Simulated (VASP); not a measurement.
# Ta$_{2}$O$_{5}$ (space group I4/mmm): computed properties

Method: PBEsol GGA, VASP's PBE PAW potentials (set 64) (plane waves; VASP 6.6.1).

For Ta$_{2}$O$_{5}$, the space group is I4/mmm (139), the cell is a = b = 5.251 Å, c = 9.586 Å, α = β = γ = 90.00° and the volume per atom is 18.88 Å³/atom. The band gap (over mesh and band path) comes out as 1.59 eV, the smallest direct gap (over mesh and band path) is 1.59 eV and the band-edge character is direct, Γ to Γ. The density is 5.55 g/cm³.

```cif
data_O5Ta2
_chemical_formula_sum 'Ta2 O5'
_space_group_name_H-M_alt 'P 1'
_space_group_IT_number 1
_cell_length_a 6.06310
_cell_length_b 6.06310
_cell_length_c 6.06310
_cell_angle_alpha 128.678
_cell_angle_beta 128.678
_cell_angle_gamma 75.528
loop_
_space_group_symop_operation_xyz
  'x, y, z'
loop_
_atom_site_label
_atom_site_type_symbol
_atom_site_fract_x
_atom_site_fract_y
_atom_site_fract_z
_atom_site_occupancy
Ta1 Ta 0.19685 0.19685 0.00000 1
Ta2 Ta 0.80315 0.80315 0.00000 1
O1 O 0.00000 0.00000 0.00000 1
O2 O 0.50000 0.00000 0.00000 1
O3 O 0.00000 0.00000 0.50000 1
O4 O 0.00000 0.50000 0.00000 1
O5 O 0.50000 0.50000 0.50000 1
```

Unless said otherwise, spin-orbit coupling is left out, though it shifts the bands of the heavy elements here.

The structure comes from a computed database's Ta2O5 entry (I4/mmm); how it stands against other phases isn't given here. It was relaxed first. Symmetry was kept, so distortions that lower it aren't found.
